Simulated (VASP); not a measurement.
# Cd (P6_3/mmc) in VASP: further runs

The runs below take Cd through single point, with PBE+D3(BJ).

All numbers are computed with VASP 6.6.1; they aren't measurements. Logs are shortened: lines on timing, memory, paths and dates and some standing lists are left out, and cuts for length are marked.

### Step 1. The structure

It takes space group P6_3/mmc (No. 194, hexagonal). The conventional cell has a = 3.170 Å, b = 3.170 Å, c = 4.929 Å, α = 90.00°, β = 90.00°, γ = 120.00°. Cd (site symmetry -6m2) has 12 Cd at 3.07 to 3.17 Å as nearest neighbours.

The cell was built by a generator and needn't be a form met in nature.

### Step 2. Single point, PBE+D3(BJ)

INCAR reads:

```
PREC     = Accurate       # precision mode
ENCUT    = 520            # plane-wave cutoff, eV
EDIFF    = 1E-6           # SCF threshold, eV
ISMEAR   = -1             # smearing method
SIGMA    = 0.1            # smearing width, eV
LREAL    = F              # projectors in reciprocal space
LASPH    = T              # aspherical terms in the spheres
NELM     = 60             # most SCF steps
ALGO     = Normal         # electronic algorithm
ISIF     = 2              # what is computed and relaxed
LWAVE    = F              # write WAVECAR
LCHARG   = F              # write CHGCAR
GGA      = PE             # functional
IVDW     = 12             # dispersion correction
NBANDS   = 19             # bands
```

KPOINTS reads:

```
Automatic mesh
0
Gamma
  12 12 6
```

POSCAR reads:

```
Cd
1.0
    3.1700000000      0.0000000000      0.0000000000
   -1.5850000000      2.7453005300      0.0000000000
    0.0000000000      0.0000000000      4.9287378488
Cd
2
Direct
    0.0000000000      0.0000000000      0.0000000000
    0.3333333333      0.6666666667      0.5000000000
```

Potentials or basis: VASP PAW PBE potentials, release 64 (Cd).

Command:

```bash
$ cat potpaw_PBE.64/Cd/POTCAR > POTCAR
$ mpirun -np 1 vasp_std > vasp.out
```

OUTCAR:

```text
PREC = Accurate
   ENCUT = 520
   EDIFF = 1E-6
   ISMEAR = -1
   LREAL = F
   LASPH = T
   NELM = 60
   ISIF = 2
   GGA = PE
   IVDW = 12
 IVDW          = 12

 ion  position               nearest neighbor table
   1  0.000  0.000  0.000-   2 3.07   2 3.07   2 3.07   2 3.07   2 3.07   2 3.07
   2  0.333  0.667  0.500-   1 3.07   1 3.07   1 3.07   1 3.07   1 3.07   1 3.07

  LATTYP: Found a hexagonal cell.
 ALAT       =     3.1700000000
 C/A-ratio  =     1.5548068924

  Lattice vectors:

 A1 = (   3.1700000000,   0.0000000000,   0.0000000000)
 A2 = (  -1.5850000000,   2.7453005300,   0.0000000000)
 A3 = (   0.0000000000,   0.0000000000,   4.9287378488)

Analysis of symmetry for initial positions (statically):
=====================================================================
 Subroutine PRICEL returns:
 Original cell was already a primitive cell.

 Routine SETGRP: Setting up the symmetry group for a
 hexagonal supercell.

 Subroutine GETGRP returns: Found 24 space group operations
 (whereof 12 operations were pure point group operations)
 out of a pool of 24 trial point group operations.

The static configuration has the point symmetry D_3h.
 The point group associated with its full space group is D_6h.

Analysis of symmetry for dynamics (positions and initial velocities):
=====================================================================
 Subroutine PRICEL returns:
 Original cell was already a primitive cell.

 Routine SETGRP: Setting up the symmetry group for a
 hexagonal supercell.

 Subroutine GETGRP returns: Found 24 space group operations
 (whereof 12 operations were pure point group operations)
 out of a pool of 24 trial point group operations.

The dynamic configuration has the point symmetry D_3h.
 The point group associated with its full space group is D_6h.

 Subroutine INISYM returns: Found 24 space group operations
 (whereof 12 operations are pure point group operations),
 and found     1 'primitive' translations

----------------------------------------------------------------------------------------

                                     Primitive cell

  volume of cell :      42.8928

  direct lattice vectors                    reciprocal lattice vectors
     3.170000000  0.000000000  0.000000000     0.315457413  0.182129422  0.000000000
    -1.585000000  2.745300530  0.000000000     0.000000000  0.364258845  0.000000000
     0.000000000  0.000000000  4.928737849     0.000000000  0.000000000  0.202891700

  length of vectors
     3.170000000  3.170000000  4.928737849     0.364258845  0.364258845  0.202891700
[... 81 lines left out ...]
   EDIFF  = 0.1E-05   stopping-criterion for ELM
   LREAL  =      F    real-space projection
   EDIFFG = 0.1E-04   stopping-criterion for IOM
   NSW    =      0    number of steps for IOM
   IBRION =     -1    ionic relax: 0-MD 1-quasi-New 2-CG
   NFREE  =      0    steps in history (QN), initial steepest desc. (CG)
   ISIF   =      2    stress and relaxation
   ISYM   =      2    0-nonsym 1-usesym 2-fastsym
   POTIM  = 0.5000    time-step for ionic-motion
   TEBEG  =    0.0;   TEEND  =   0.0 temperature during run
   PSTRESS=    0.0 pullay stress
   NELECT =      24.0000    total number of electrons
   NUPDOWN=      -1.0000    fix difference up-down
   EMIN   =  10.00;   EMAX   =-10.00  energy-range for DOS
   EFERMI =   0.00;   METHOD = LEGACY
   ISMEAR =    -1;   SIGMA  =   0.10  broadening in eV -4-tet -1-fermi 0-gaus
   EFERMI_NEDOS =   21; number of points for ismear=-14 and -15
   IALGO  =     38    algorithm
   IMIX   =      4    mixing-type and parameters
     AMIX     =   0.40;   BMIX     =  1.00
     AMIX_MAG =   1.60;   BMIX_MAG =  1.00
  volume/ion in A,a.u.               =      21.45       144.73
  Fermi-wavevector in a.u.,A,eV,Ry     =   1.349016  2.549270 24.760466  1.819843
  Thomas-Fermi vector in A             =   2.476637
   LORBIT       =      0    0 simple, 1 ext, 2 COOP (PROOUT), +10 PAW based schemes
   GGA     = PE    functional components
   LHFCALC =     F    Hartree Fock is set to
   AEXX    =    0.0000 exact exchange contribution
   IVDW    =    12    specifies the selected vdW correction
   LEPSILON=     F    determine dielectric tensor
   LRPA    =     F    only Hartree local field effects (RPA)
 non-spin polarized calculation
  energy-cutoff  :      520.00
  volume of cell :       42.89
 maximum number of plane-waves:      1170
 NGX is ok and might be reduce to    24
   NGX = 11   NGY = 11   NGZ = 19

 number of electron      23.9999993 magnetization

 Free energy of the ion-electron system (eV)
  ---------------------------------------------------
  ext. energy  EPLUGINS =         0.00000000
  ---------------------------------------------------
  free energy    TOTEN  =        -1.45777710 eV

  energy without entropy =       -1.44010162  energy(sigma->0) =       -1.44893936

 E-fermi :   3.0574     XC(G=0): -11.0830

 val. band max:        2.9951951894   @ k =   0.4167   0.1667   0.5000
 cond. band min:       3.1874642423   @ k =   0.2500   0.0000   0.0000
 fundamental gap:      0.1922690529
 Fermi energy:         3.0573611391

 k-point     1 :       0.0000    0.0000    0.0000
  band No.  band energies     occupation
      1      -6.7519      2.00000
      2      -6.1714      2.00000
      3      -6.1714      2.00000
      4      -6.1584      2.00000
      5      -6.0558      2.00000
      6      -6.0558      2.00000
[... 505 lines left out ...]
      6      -5.9445      2.00000
[... 11 lines left out ...]
     18      13.9968      0.00000
     19      15.5264      0.00000

 [... further k-points ...]

------------------------ aborting loop because EDIFF is reached ----------------------------------------

 Edisp (eV)   -0.89183

 E8    (eV) :    -0.3955

  FORCE on cell =-STRESS in cart. coord.  units (eV):
  Direction    XX          YY          ZZ          XY          YZ          ZX
  --------------------------------------------------------------------------------------
  -------------------------------------------------------------------------------------
  Total      -0.19876    -0.19876     0.08164     0.00000    -0.00000     0.00000
  in kB      -7.42435    -7.42435     3.04933     0.00000    -0.00000     0.00000
  external pressure =       -3.93 kB  Pullay stress =        0.00 kB

 VOLUME and BASIS-vectors are now :
 -----------------------------------------------------------------------------
  energy-cutoff  :      520.00
  volume of cell :       42.89
      direct lattice vectors                 reciprocal lattice vectors
     3.170000000  0.000000000  0.000000000     0.315457413  0.182129422  0.000000000
    -1.585000000  2.745300530  0.000000000     0.000000000  0.364258845  0.000000000
     0.000000000  0.000000000  4.928737849     0.000000000  0.000000000  0.202891700

 POSITION                                       TOTAL-FORCE (eV/Angst)
 -----------------------------------------------------------------------------------
      0.00000      0.00000      0.00000         0.000000      0.000000      0.000000
     -0.00000      1.83020      2.46437        -0.000000      0.000000      0.000000
 -----------------------------------------------------------------------------------
    total drift:                                0.000000     -0.000000     -0.000000

  FREE ENERGIE OF THE ION-ELECTRON SYSTEM (eV)
  ---------------------------------------------------
  free  energy   TOTEN  =        -2.3496084995 eV

  energy  without entropy=       -2.3319330224  energy(sigma->0) =       -2.34077076
```

stdout:

```text
POSCAR found type information on POSCAR Cd
 POSCAR found :  1 types and       2 ions
 scaLAPACK will be used
 LDA part: xc-table for (Slater+PW92), standard interpolation
 POSCAR, INCAR and KPOINTS ok, starting setup
 FFT: planning ... GRIDC
 FFT: planning ... GRID_SOFT
 FFT: planning ... GRID
 WAVECAR not read
 entering main loop
```

Wall time 19 s (1 thread of Intel Xeon Platinum 8488C (Sapphire Rapids), shared host); peak memory 0.2 GiB.

Results:

```yaml
Free_energy: -2.3496 eV
Pressure: -0.4 GPa
Band_gap_on_the_k_mesh: none (metal or under the smearing width)
Dispersion_energy_per_atom: -0.446 eV
```

Stress tensor (GPa, compression positive):
```
-0.74  0.00  0.00
 0.00 -0.74  0.00
 0.00  0.00  0.30
```

Levels at points of the mesh, in eV from the Fermi level:
```
           k point  band 8  band 9  band 10  band 11  band 12  band 13  band 14  band 15  band 16  band 17
(0.00, 0.00, 0.00)   -9.07   -9.00    -8.48    -8.48    -2.21    -0.77    11.81    11.81    12.74    13.87
(0.50, 0.00, 0.00)   -8.51   -8.42    -8.37    -2.98    -2.82     3.25     3.26     4.27     5.78     6.24
(0.00, 0.00, 0.50)   -8.65   -8.65    -8.65    -7.13    -7.13     7.21     7.21    13.10    13.10    13.14
(0.50, 0.00, 0.50)   -8.47   -8.45    -8.45    -1.85    -1.85    -0.40    -0.40     8.52     8.52    10.55
```

Caveat: pairwise dispersion overbinds metals, which lowers pressure and volume.

### Step 3. Single point, PBE+D3(BJ)

This run uses another cell than the first one, of 24.00 Å³/atom, 1.119 times its volume.

INCAR reads:

```
SYSTEM = Cd
PREC = Accurate ; ENCUT = 520
EDIFF = 1E-7 ; ISMEAR = -1
SIGMA = 0.1 ; LREAL = .FALSE.
LASPH = .TRUE. ; NELM = 100
ALGO = Normal ; ISIF = 2
LWAVE = .FALSE. ; LCHARG = .FALSE.
GGA = PE ; IVDW = 12
NBANDS = 19
```

KPOINTS reads:

```
Automatic mesh
0
G
  12 12 6
  0 0 0
```

POSCAR: that of step 2 with these lines changed.

```diff
@@ -4,3 +4,3 @@
    -1.5850000000      2.7453005300      0.0000000000
-    0.0000000000      0.0000000000      4.9287378488
+    0.0000000000      0.0000000000      5.5156435644
 Cd
```

Potentials or basis: VASP PAW PBE potentials, release 64 (Cd).

Command:

```bash
$ cat potpaw_PBE.64/Cd/POTCAR > POTCAR
$ mpirun -np 1 vasp_std > vasp.out
```

It took 23 s on 1 thread of Intel Xeon Platinum 8488C (Sapphire Rapids), shared host; peak memory 0.2 GiB.

The run converged. Its results:

```yaml
Free_energy: -2.2634 eV
Pressure: -4.3 GPa
Band_gap_on_the_k_mesh: none (metal or under the smearing width)
Dispersion_energy_per_atom: -0.398 eV
```

Stress tensor (GPa, compression positive):
```
-4.35  0.00  0.00
 0.00 -4.35  0.00
 0.00  0.00 -4.18
```

Levels at points of the mesh, in eV from the Fermi level:
```csv
k point,band 8,band 9,band 10,band 11,band 12,band 13,band 14,band 15,band 16,band 17
"(0.00, 0.00, 0.00)",-8.72,-8.42,-8.42,-8.24,-2.35,-2.29,11.96,12.44,12.44,13.24
"(0.50, 0.00, 0.00)",-8.40,-8.30,-8.27,-2.34,-2.25,2.20,2.91,2.93,5.06,6.98
"(0.00, 0.00, 0.50)",-8.54,-8.54,-8.54,-6.75,-6.75,4.63,4.63,13.47,13.47,13.47
"(0.50, 0.00, 0.50)",-8.41,-8.28,-8.28,-1.42,-1.42,-0.42,-0.42,8.37,8.37,8.66
```

Caveat: pairwise dispersion overbinds metals, which lowers pressure and volume.
